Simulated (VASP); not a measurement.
Consider the following.

TiSe2 is modelled in the trigonal space group P-3m1 (No. 164), the CdI2 type structure, Pearson symbol hP3. Lattice parameters: a = b = 3.5402 Å, c = 6.5594 Å, α = β = 90.00°, γ = 120.00°. Ti on 1a is surrounded by 6 Se at 2.565 Å (octahedral). Se on 2d has 3 Ti at 2.565 Å (trigonal pyramidal). (Neighbours: up to the widest gap in distance over summed covalent radii, below 1.35, at either atom; cation-cation and far metal-metal contacts left out.)

Level of theory: PBE GGA, VASP's PBE PAW potentials (set 64) (plane waves; VASP). Settings: 480 eV cut-off, 10×10×4 Γ-centred mesh, first-order Methfessel-Paxton smearing of 0.10 eV, potentials Ti_sv Se.

Without a dispersion term in the relaxation, distances and binding between the weakly bound layers, chains or molecules are unreliable, and so is what depends on them.

Each relaxation starts from this cell; other phases were not tried.

Problem. The cell is relaxed at 5 GPa. What happens?

Solution. The volume per atom goes from 23.73 to 20.02 Å³ (-15.7 %), and the cell becomes a = 3.463 Å, b = 3.463 Å, c = 5.783 Å, α = 90.00°, β = 90.00°, γ = 120.00°, space group P-3m1.

Problem. The cell is relaxed at 10 GPa. What happens?

Solution. The volume per atom goes from 23.73 to 18.65 Å³ (-21.4 %), and the cell becomes a = b = 3.388 Å, c = 5.630 Å, α = β = 90.00°, γ = 120.00°, space group P-3m1.

Failed runs are left out, and for metals the shear rows, which the mesh's noise covers.

The compound is TiSe2 in the 1T layered structure.
